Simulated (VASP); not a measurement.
Data:

```yaml
crystal:
  lattice:
    - [2.03261, -3.52058, 0.00000]
    - [2.03261, 3.52058, 0.00000]
    - [0.00000, 0.00000, 5.57054]
  atoms:
    - { symbol: Mn, position: [0.00000, 0.00000, 0.50000], spin: 3.2 }
    - { symbol: Mn, position: [0.00000, 0.00000, 0.00000], spin: 3.2 }
    - { symbol: Sb, position: [0.33333, 0.66667, 0.25000], spin: -0.1 }
    - { symbol: Sb, position: [0.66667, 0.33333, 0.75000], spin: -0.1 }
```

Method: PBE GGA, VASP's PBE PAW potentials (set 64) (plane waves; VASP). Run with 480 eV cut-off, 8×8×6 Γ-centred mesh, first-order Methfessel-Paxton smearing of 0.10 eV, potentials Mn_pv Sb.

Unless said otherwise, spin-orbit coupling is left out, though it shifts the bands of the heavy elements here.

Problem. Predict the cell moment, energy per atom (σ→0), band gap (on the k-mesh) with the smallest direct gap where there is one.

Solution. 
| Quantity | Result |
|---|---|
| band gap (on the k-mesh) | none (metal, semimetal or under 0.01 eV) |
| cell moment | 6.21 μB |
| energy per atom (σ→0) | -6.592 eV/atom |

Problem. Give the moment on each site (PAW-sphere projection).

Solution. 
```tsv
site	moment (μB)
Mn1	3.15
Mn2	3.15
Sb3	-0.12
Sb4	-0.12
```

The absolute energy has meaning only against runs of the same code, potentials and settings.

The compound is MnSb in the NiAs type structure. It was relaxed first under an external pressure of 1 GPa.
